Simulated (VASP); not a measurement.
Method: PBE GGA, VASP's PBE PAW potentials (set 64) (plane waves; VASP 6.6.1).

The input files of a VASP run:

File POSCAR:
```
ZrS2
1
    1.8413462591    -3.2052518242     0.0000000000
    1.8413462591     3.2052518242     0.0000000000
    0.0000000000     0.0000000000     6.5793580942
Zr S
1 2
Direct
  0.0000000000   0.0000000000   0.0000000000
  0.3333330000   0.6666670000   0.2215974614
  0.6666670000   0.3333330000   0.7784025386
```

### KPOINTS
```
Automatic mesh
0
gamma
 8 8 4
0 0 0
```

INCAR:
```
ISMEAR = 0   # Gaussian
LWAVE = .FALSE.
LREAL = .FALSE.   # projection in real space or not
EDIFF = 1E-7
ENCUT = 480
LASPH = .TRUE.
SYSTEM = ZrS2
NELM = 100
ALGO = Normal
LMAXMIX = 4   # l cut-off of mixed one-centre charges
PREC = Accurate
LCHARG = .FALSE.
SIGMA = 0.05   # width (eV)
ISIF = 2
GGA = PE   # PBE
```

POTCAR, in this order: Zr_sv S (PBE.64 set). Program: vasp_std.

What VASP printed:

OSZICAR:
```
       N       E                     dE             d eps       ncg     rms          rms(c)
DAV:   1     0.172404005503E+03    0.17240E+03   -0.11434E+04  2496   0.128E+03
DAV:   2    -0.133491548001E+02   -0.18575E+03   -0.18333E+03  3240   0.302E+02
DAV:   3    -0.234088573733E+02   -0.10060E+02   -0.10046E+02  4520   0.676E+01
DAV:   4    -0.236469065217E+02   -0.23805E+00   -0.23799E+00  3496   0.892E+00
DAV:   5    -0.236535047852E+02   -0.65983E-02   -0.65981E-02  4112   0.123E+00    0.159E+01
DAV:   6    -0.214866029108E+02    0.21669E+01   -0.91271E+00  2912   0.167E+01    0.806E+00
DAV:   7    -0.214341541495E+02    0.52449E-01   -0.64752E-01  3864   0.485E+00    0.368E+00
DAV:   8    -0.214371076026E+02   -0.29535E-02   -0.88906E-02  3384   0.204E+00    0.660E-01
DAV:   9    -0.214382098515E+02   -0.11022E-02   -0.10867E-02  3696   0.729E-01    0.457E-01
DAV:  10    -0.214384547086E+02   -0.24486E-03   -0.16615E-03  3432   0.301E-01    0.149E-01
DAV:  11    -0.214384948914E+02   -0.40183E-04   -0.15428E-04  3160   0.858E-02    0.515E-02
DAV:  12    -0.214385308358E+02   -0.35944E-04   -0.73163E-05  3224   0.586E-02    0.309E-02
DAV:  13    -0.214385330836E+02   -0.22478E-05   -0.22209E-06  3808   0.991E-03    0.127E-02
DAV:  14    -0.214385343160E+02   -0.12324E-05   -0.25081E-06  3144   0.115E-02    0.171E-03
DAV:  15    -0.214385344396E+02   -0.12368E-06   -0.10086E-07  2896   0.218E-03    0.973E-04
DAV:  16    -0.214385344923E+02   -0.52697E-07   -0.89017E-09  2120   0.693E-04
   1 F= -.21438534E+02 E0= -.21438534E+02  d E =-.248829E-23
```

### OUTCAR
```
------------------------ aborting loop because EDIFF is reached ----------------------------------------
  FORCE on cell =-STRESS in cart. coord.  units (eV):
  Direction    XX          YY          ZZ          XY          YZ          ZX
  --------------------------------------------------------------------------------------
  Total       -0.2387552     -0.4866759     -0.3708039      0.0000000      0.0424558      0.0000000
  in kB       -4.9255218    -10.0401289     -7.6496887      0.0000000      0.8758643      0.0000000
  external PRESSURE =      -7.5384465 kB  Pullay stress =       0.0000000 kB
  volume of cell :       77.66
      direct lattice vectors                 reciprocal lattice vectors
     1.841346259 -3.205251824  0.000000000     0.271540454 -0.155993983  0.000000000
     1.841346259  3.205251824  0.000000000     0.271540454  0.155993983  0.000000000
     0.000000000  0.000000000  6.579358094     0.000000000  0.000000000  0.151990511
 POSITION                                       TOTAL-FORCE (eV/Angst)
 -----------------------------------------------------------------------------------
      0.00000      0.00000      0.00000         0.000000      0.000000      0.000000
      1.84135      1.06842      1.45797         0.000000      0.014499     -0.134552
      1.84135     -1.06842      5.12139         0.000000     -0.014499      0.134552
 -----------------------------------------------------------------------------------
    total drift:                                0.000000      0.000000      0.000000
  FREE ENERGIE OF THE ION-ELECTRON SYSTEM (eV)
  ---------------------------------------------------
  free  energy   TOTEN  =       -21.4385344923 eV

  energy  without entropy=      -21.4385344923  energy(sigma->0) =      -21.43853449
```
(Selected blocks of OUTCAR.)

Without a dispersion term in the relaxation, distances and binding between the weakly bound layers, chains or molecules are unreliable, and so is what depends on them.

The compound is ZrS2 in the 1T layered structure. This cell was strained or had an atom moved on purpose.
